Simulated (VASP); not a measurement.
A convergence study with VASP on Ho (hcp): one setting is varied, all else stays as given below, so the limit is that of these other settings. The cell's lengths are 1 % over those of the tabulated start and one atom is moved, so it is off equilibrium.

```xyz
2
Lattice="1.8079 -3.1314 0.0000 1.8079 3.1314 0.0000 0.0000 0.0000 5.6762" Properties=species:S:1:pos:R:3 pbc="T T T"
Ho     1.8079     1.0438     1.4190
Ho     1.8685    -1.0438     4.2571
```

Calculation: PBE GGA, VASP's PBE PAW potentials (set 64) (plane waves; VASP). The tightest run used: 1000 eV cut-off, 13×13×7 Γ-centred mesh, first-order Methfessel-Paxton smearing of 0.10 eV, potentials Ho_3.

The 4f electrons are frozen in the core of the lanthanide potential, so 4f levels, which can set the real gap, and their magnetism are missing.

Q: The settings run are ENCUT = 150; ENCUT = 200; ENCUT = 250; ENCUT = 300; ENCUT = 350; ENCUT = 400; ENCUT = 450; ENCUT = 500; ENCUT = 550; ENCUT = 600; ENCUT = 650; ENCUT = 700; ENCUT = 750; ENCUT = 800; ENCUT = 850; ENCUT = 1000. From which on does the energy per atom stay within 0.005 eV/atom of the tightest run?

A: From ENCUT = 250 on: it is off by 0.0024 there and by no more than 0.005 in any finer run, while ENCUT = 200 is off by 0.0098.
```tsv
setting	E (eV/atom)	pressure (GPa)	plane waves	difference judged (eV/atom)
ENCUT = 150	-4.4710	-1.49	287	0.0366
ENCUT = 200	-4.4978	-1.19	424	0.0098
ENCUT = 250	-4.5051	-0.95	591	0.0024
ENCUT = 300	-4.5065	-0.94	769	0.0011
ENCUT = 350	-4.5069	-0.93	984	0.0006
ENCUT = 400	-4.5073	-0.92	1186	0.0003
ENCUT = 450	-4.5074	-0.92	1411	0.0001
ENCUT = 500	-4.5075	-0.91	1677	0.0000
ENCUT = 550	-4.5076	-0.91	1902	0.0000
ENCUT = 600	-4.5076	-0.91	2165	0.0000
ENCUT = 650	-4.5076	-0.91	2443	0.0000
ENCUT = 700	-4.5076	-0.91	2718	0.0000
ENCUT = 750	-4.5076	-0.91	3024	0.0000
ENCUT = 800	-4.5076	-0.91	3333	0.0000
ENCUT = 850	-4.5076	-0.91	3645	0.0000
ENCUT = 1000	-4.5076	-0.91	4661	0.0000
```

Left out are rungs that failed or repeat a setting and relaxations that didn't move; long series are thinned to 24 rows.

The compound is Ho in the hcp structure. The cell was not relaxed at this level, it is distorted from the ideal structure.
